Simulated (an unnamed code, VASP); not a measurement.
## Cross-check of SnO between VASP and the unnamed code

One calculation is typed for both programs; each brings its own data sets and cutoff. How far apart do they land? The cell is generated by rule, not measured, and may not be a known phase. The cell is taken from a series of runs on this material, whose earlier steps may have relaxed or scaled it; both programs get it as it stands.

Calculated with the unnamed code; plane waves, with VASP 6.6.1 beside it; zone-centre phonons at PBEsol.

The structure was built from a prototype and need not be the compound's stable phase.

**1. The starting structure**

Symmetry: Pmma, No. 51, orthorhombic system. The conventional cell has a = 4.498 Å, b = 2.922 Å, c = 5.108 Å, α = 90.00°, β = 90.00°, γ = 90.00°. Nearest to Sn lie 2 O at 2.23 Å. Nearest to O lie 2 Sn at 2.23 Å. Farther neighbours and most contacts between anions are not listed.

As a file:

```xyz
4
Lattice="4.4982 0.0000 0.0000 0.0000 2.9218 0.0000 0.0000 0.0000 5.1081" Properties=species:S:1:pos:R:3 pbc="T T T"
Sn    3.3737    0.0000    4.0300
Sn    1.1246    0.0000    1.0781
O     3.3737    1.4609    0.6114
O     1.1246    1.4609    4.4966
```

**2. VASP: zone-centre phonons, PBEsol**

Second derivatives magnify differences that forces hide, and they need a tight electronic threshold.

Lines of VASP's logs that name or quote its potential files are left out.

File INCAR:

```
SYSTEM = SnO
PREC = Accurate
ENCUT = 600
EDIFF = 1E-08
NELM = 120
ISMEAR = 1
SIGMA = 0.15
LREAL = .FALSE.
ALGO = Normal
GGA = PS
NBANDS = 26
LORBIT = 11
LWAVE = .FALSE.
LCHARG = .FALSE.
ISIF = 2
IBRION = 8
LASPH = .TRUE.
GGA_COMPAT = .FALSE.
KPAR = 2
```

File POSCAR:

```
SnO
1.0
    4.4982214289      0.0000000000      0.0000000000
    0.0000000000      2.9218142890      0.0000000000
    0.0000000000      0.0000000000      5.1080598994
Sn O
2 2
Direct
    0.7500000000      0.0000000000      0.7889424651
    0.2500000000      0.0000000000      0.2110575349
    0.7500000000      0.5000000000      0.1197014433
    0.2500000000      0.5000000000      0.8802985567
```

File KPOINTS:

```
Automatic mesh
0
Gamma
8 12 8
0 0 0
```

Potentials, in the order of the species: Sn_d and O (PBE family, release 64).

Launch:

```
mpirun -np 2 vasp_std
```

Numbers of over 12 decimals in the logs are rounded to 6 here.

Log:

```text
[banner, memory and clock lines left out]
running    2 mpi-ranks, on    1 nodes
 distrk:  each k-point on    1 cores,    2 groups
 distr:  one band on    1 cores,    1 groups

 POSCAR found type information on POSCAR SnO
 POSCAR found :  2 types and       4 ions
|                                                                             |
|               ----> ADVICE to this user running VASP <----                  |
|                                                                             |
|     You enforced a specific xc type in the INCAR file but a different       |
|     [... a line on the potential file left out ...]
|     I HOPE YOU KNOW WHAT YOU ARE DOING!                                     |
|                                                                             |

 LDA part: xc-table for (Slater+PW92), standard interpolation
 POSCAR, INCAR and KPOINTS ok, starting setup
 FFT: planning ... GRIDC
 FFT: planning ... GRID_SOFT
 FFT: planning ... GRID
 WAVECAR not read
 entering main loop
       N       E                     dE             d eps       ncg     rms          rms(c)
DAV:   1     0.438194338328E+03    0.43819E+03   -0.22387E+04  9244   0.261E+03
DAV:   2     0.415644718655E+02   -0.39663E+03   -0.38462E+03  9676   0.582E+02
DAV:   3    -0.222033921013E+02   -0.63768E+02   -0.62266E+02 10810   0.198E+02
DAV:   4    -0.252639013086E+02   -0.30605E+01   -0.30447E+01 10224   0.459E+01
DAV:   5    -0.253378891692E+02   -0.73988E-01   -0.73942E-01 10386   0.760E+00    0.107E+01
DAV:   6    -0.221743732069E+02    0.31635E+01   -0.20796E+01 14580   0.533E+01    0.589E+00
DAV:   7    -0.219461022202E+02    0.22827E+00   -0.26509E+00 10876   0.103E+01    0.232E+00
DAV:   8    -0.219028045334E+02    0.43298E-01   -0.35087E-01  9816   0.394E+00    0.667E-01
DAV:   9    -0.218925298674E+02    0.10275E-01   -0.36134E-02 15010   0.177E+00    0.205E-01
DAV:  10    -0.218931830358E+02   -0.65317E-03   -0.62965E-03 11618   0.812E-01    0.105E-01
DAV:  11    -0.218930476672E+02    0.13537E-03   -0.14085E-03 13636   0.287E-01    0.282E-02
DAV:  12    -0.218930435954E+02    0.40718E-05   -0.12830E-04  9720   0.878E-02    0.164E-02
DAV:  13    -0.218930424626E+02    0.11328E-05   -0.18680E-05  9936   0.303E-02    0.373E-03
DAV:  14    -0.218930422571E+02    0.20548E-06   -0.79583E-07 12936   0.760E-03    0.104E-03
DAV:  15    -0.218930422792E+02   -0.22139E-07   -0.10555E-07  8576   0.234E-03    0.236E-04
DAV:  16    -0.218930422459E+02    0.33298E-07   -0.30142E-09  4906   0.602E-04    0.115E-04
DAV:  17    -0.218930422478E+02   -0.18845E-08   -0.11229E-09  4834   0.372E-04
   1 F= -.21893042E+02 E0= -.21893103E+02  d E =0.182347E-03
 Linear response reoptimize wavefunctions to high precision
DAV:   1    -0.218930422443E+02    0.34579E-08   -0.57652E-10  4862   0.285E-04
DAV:   2    -0.218930422443E+02   -0.54570E-11   -0.20107E-10  4772   0.147E-04
 Linear response DOF=           6
 Linear response progress:
  Degree of freedom:   1/  6
       N       E                     dE             d eps       ncg     rms          rms(c)
RMM:   1    -0.216989590679E+00   -0.21699E+00    0.91518E-01 15538   0.122E+01
RMM:   2    -0.223845559211E+00   -0.68560E-02   -0.18568E-02 21858   0.994E-01    0.605E-02
RMM:   3    -0.223840041893E+00    0.55173E-05   -0.14069E-03 22374   0.251E-01    0.274E-02
RMM:   4    -0.223623192531E+00    0.21685E-03   -0.15970E-04 23511   0.721E-02    0.128E-02
RMM:   5    -0.223558119185E+00    0.65073E-04   -0.76324E-05 23716   0.232E-02    0.544E-03
RMM:   6    -0.223546311340E+00    0.11808E-04   -0.31744E-05 24117   0.789E-03    0.217E-03
RMM:   7    -0.223552080400E+00   -0.57691E-05   -0.18380E-05 24044   0.273E-03    0.415E-04
RMM:   8    -0.223551090133E+00    0.99027E-06   -0.37258E-06 23825   0.113E-03    0.105E-04
RMM:   9    -0.223551238647E+00   -0.14851E-06   -0.29254E-06 24199   0.473E-04    0.363E-05
RMM:  10    -0.223551617005E+00   -0.37836E-06   -0.16963E-06 24820   0.221E-04    0.132E-05
RMM:  11    -0.223551690475E+00   -0.73470E-07   -0.10719E-06 25197   0.127E-04    0.526E-06
RMM:  12    -0.223551650609E+00    0.39866E-07   -0.87852E-07 24989   0.823E-05    0.315E-06
RMM:  13    -0.223551605376E+00    0.45232E-07   -0.38321E-07 24741   0.595E-05    0.119E-06
RMM:  14    -0.223551598927E+00    0.64489E-08   -0.22334E-07 23536   0.450E-05    0.130E-06
RMM:  15    -0.223551597572E+00    0.13552E-08   -0.21201E-07 17081   0.357E-05    0.116E-06
RMM:  16    -0.223551593220E+00    0.43518E-08   -0.16126E-07 14521   0.302E-05    0.189E-06
RMM:  17    -0.223551593054E+00    0.16601E-09   -0.10420E-07 18483   0.269E-05    0.429E-07
RMM:  18    -0.223551591913E+00    0.11410E-08   -0.10212E-07 13404   0.239E-05    0.463E-07
RMM:  19    -0.223551591488E+00    0.42554E-09   -0.73773E-08 12718   0.222E-05    0.486E-07
 first order change of Fermi-energy   0.72644E-04
 force on displaced ion       1 direction 1 :  -0.962   0.000   0.001
 Linear response progress:
  Degree of freedom:   2/  6
       N       E                     dE             d eps       ncg     rms          rms(c)
RMM:   1    -0.201984477501E+00   -0.20198E+00    0.60125E-01 16911   0.104E+01
RMM:   2    -0.206885041525E+00   -0.49006E-02   -0.16041E-02 22851   0.918E-01    0.665E-02
RMM:   3    -0.206601429223E+00    0.28361E-03   -0.10514E-03 23486   0.232E-01    0.346E-02
[...]
RMM:  16    -0.206147398990E+00   -0.48431E-08   -0.10320E-08 22024   0.426E-05    0.232E-07
 first order change of Fermi-energy   0.31746E-04
 force on displaced ion       1 direction 2 :   0.000   0.932   0.002
 Linear response progress:
  Degree of freedom:   3/  6
       N       E                     dE             d eps       ncg     rms          rms(c)
RMM:   1    -0.221431637501E+00   -0.22143E+00    0.90040E-01 11744   0.119E+01
RMM:   2    -0.227951156410E+00   -0.65195E-02   -0.18873E-02 15994   0.109E+00    0.105E-01
RMM:   3    -0.227548759644E+00    0.40240E-03   -0.14925E-03 15617   0.295E-01    0.542E-02
RMM:   4    -0.227097939774E+00    0.45082E-03   -0.31213E-04 16552   0.125E-01    0.210E-02
RMM:   5    -0.227063145613E+00    0.34794E-04   -0.14514E-04 17173   0.394E-02    0.113E-02
RMM:   6    -0.227048821426E+00    0.14324E-04    0.42931E-05 16767   0.133E-02    0.456E-03
RMM:   7    -0.227063232366E+00   -0.14411E-04    0.72903E-06 17278   0.611E-03    0.218E-03
RMM:   8    -0.227067809499E+00   -0.45771E-05    0.58386E-06 17483   0.234E-03    0.140E-03
RMM:   9    -0.227073687353E+00   -0.58779E-05    0.11165E-06 15934   0.144E-03    0.878E-05
RMM:  10    -0.227073383713E+00    0.30364E-06    0.10844E-07 17749   0.569E-04    0.102E-04
RMM:  11    -0.227073687835E+00   -0.30412E-06   -0.33149E-07 18029   0.227E-04    0.457E-05
RMM:  12    -0.227073943201E+00   -0.25537E-06   -0.54445E-07 18277   0.102E-04    0.542E-06
RMM:  13    -0.227073932797E+00    0.10404E-07   -0.28737E-07 18399   0.536E-05    0.355E-06
RMM:  14    -0.227073953461E+00   -0.20663E-07   -0.21853E-07 17664   0.346E-05    0.162E-06
RMM:  15    -0.227073942358E+00    0.11103E-07   -0.15916E-07 18508   0.253E-05    0.558E-07
RMM:  16    -0.227073941787E+00    0.57051E-09   -0.14148E-07 15241   0.208E-05    0.465E-07
RMM:  17    -0.227073942483E+00   -0.69531E-09   -0.12828E-07 13537   0.189E-05    0.218E-07
RMM:  18    -0.227073938655E+00    0.38274E-08   -0.97495E-08  9705   0.179E-05    0.269E-07
 first order change of Fermi-energy   0.11940E+01
 force on displaced ion       1 direction 3 :   0.000   0.000 -11.124
 Linear response progress:
  Degree of freedom:   4/  6
       N       E                     dE             d eps       ncg     rms          rms(c)
RMM:   1    -0.378181138936E+00   -0.37818E+00    0.30834E-01 23757   0.288E+00
RMM:   2    -0.370980938897E+00    0.72002E-02   -0.90237E-03 19446   0.582E-01    0.101E-01
RMM:   3    -0.371893515369E+00   -0.91258E-03   -0.55794E-04 21219   0.151E-01    0.581E-02
RMM:   4    -0.372925803275E+00   -0.10323E-02   -0.20958E-04 21226   0.846E-02    0.134E-02
RMM:   5    -0.373012091972E+00   -0.86289E-04   -0.61977E-06 22131   0.223E-02    0.377E-03
RMM:   6    -0.372997100847E+00    0.14991E-04   -0.13977E-06 22576   0.596E-03    0.161E-03
RMM:   7    -0.372992763854E+00    0.43370E-05   -0.20543E-07 22506   0.206E-03    0.310E-04
RMM:   8    -0.372993522584E+00   -0.75873E-06   -0.43557E-08 22695   0.675E-04    0.170E-04
RMM:   9    -0.372993782626E+00   -0.26004E-06    0.47398E-08 22913   0.266E-04    0.447E-05
RMM:  10    -0.372993648593E+00    0.13403E-06   -0.11616E-08 23795   0.990E-05    0.138E-05
RMM:  11    -0.372993565554E+00    0.83040E-07    0.90466E-09 23692   0.429E-05    0.674E-06
RMM:  12    -0.372993541447E+00    0.24107E-07    0.74383E-09 23646   0.257E-05    0.134E-06
RMM:  13    -0.372993539717E+00    0.17294E-08    0.25358E-09 21396   0.189E-05    0.447E-07
 first order change of Fermi-energy   0.39764E-04
 force on displaced ion       3 direction 1 :  -3.878   0.000   0.009
 Linear response progress:
  Degree of freedom:   5/  6
       N       E                     dE             d eps       ncg     rms          rms(c)
RMM:   1    -0.361058274130E+00   -0.36106E+00    0.31061E-01 25121   0.304E+00
RMM:   2    -0.353656252608E+00    0.74020E-02   -0.10197E-02 20167   0.742E-01    0.121E-01
RMM:   3    -0.354921478677E+00   -0.12652E-02   -0.82603E-04 22640   0.196E-01    0.675E-02
RMM:   4    -0.356248616806E+00   -0.13271E-02   -0.33104E-04 22192   0.112E-01    0.136E-02
RMM:   5    -0.356191449870E+00    0.57167E-04   -0.14690E-05 23352   0.265E-02    0.270E-03
RMM:   6    -0.356149496001E+00    0.41954E-04   -0.14957E-06 23720   0.721E-03    0.134E-03
RMM:   7    -0.356148444135E+00    0.10519E-05   -0.31035E-07 23798   0.241E-03    0.827E-04
RMM:   8    -0.356146515740E+00    0.19284E-05   -0.55761E-08 23886   0.111E-03    0.113E-04
RMM:   9    -0.356145797570E+00    0.71817E-06   -0.45103E-09 24096   0.314E-04    0.687E-05
RMM:  10    -0.356145899954E+00   -0.10238E-06    0.15118E-08 24817   0.114E-04    0.373E-05
RMM:  11    -0.356146049700E+00   -0.14975E-06    0.13344E-08 24474   0.606E-05    0.644E-06
RMM:  12    -0.356146039520E+00    0.10180E-07    0.45210E-09 25468   0.307E-05    0.189E-06
RMM:  13    -0.356146040744E+00   -0.12238E-08   -0.24086E-08 22071   0.224E-05    0.554E-07
 first order change of Fermi-energy   0.15261E-03
 force on displaced ion       3 direction 2 :   0.000   1.506  -0.001
 Linear response progress:
  Degree of freedom:   6/  6
       N       E                     dE             d eps       ncg     rms          rms(c)
RMM:   1    -0.381839166012E+00   -0.38184E+00    0.35301E-01 17569   0.325E+00
RMM:   2    -0.371085912316E+00    0.10753E-01   -0.10590E-02 14302   0.821E-01    0.135E-01
RMM:   3    -0.372222226768E+00   -0.11363E-02   -0.14500E-03 15406   0.247E-01    0.667E-02
RMM:   4    -0.372842774784E+00   -0.62055E-03   -0.28780E-04 14891   0.104E-01    0.341E-02
RMM:   5    -0.373216169185E+00   -0.37339E-03   -0.56209E-05 16086   0.500E-02    0.102E-02
RMM:   6    -0.373237061596E+00   -0.20892E-04   -0.12580E-05 15312   0.169E-02    0.352E-03
RMM:   7    -0.373232175713E+00    0.48859E-05   -0.27900E-06 16575   0.672E-03    0.185E-03
RMM:   8    -0.373223808963E+00    0.83668E-05   -0.63106E-07 14874   0.278E-03    0.682E-04
RMM:   9    -0.373221781338E+00    0.20276E-05    0.39176E-07 15645   0.131E-03    0.147E-04
RMM:  10    -0.373222545673E+00   -0.76433E-06    0.37826E-07 16274   0.465E-04    0.581E-05
RMM:  11    -0.373222386391E+00    0.15928E-06    0.26861E-08 16950   0.174E-04    0.228E-05
RMM:  12    -0.373222417113E+00   -0.30722E-07    0.10002E-07 17118   0.691E-05    0.484E-06
RMM:  13    -0.373222415243E+00    0.18700E-08    0.36958E-08 16776   0.367E-05    0.123E-06
 first order change of Fermi-energy  -0.85088E+00
 force on displaced ion       3 direction 3 :   0.000   0.000  -7.458
 Linear response finished
```

(Part 1 of 2 ends here.)

[Lines on the potential files, build, host, timing and source positions are cut from VASP's logs without a mark.]

[Logs are printed without paths, hosts, clocks, repeated set-up lines and the standing remarks that a program may print on its own settings, such as how far it seeks lower states.]

[Hosts, paths, dates, database ids (printed as entryN), source tags and the programs' standing remarks are cut or masked in the printed files.]
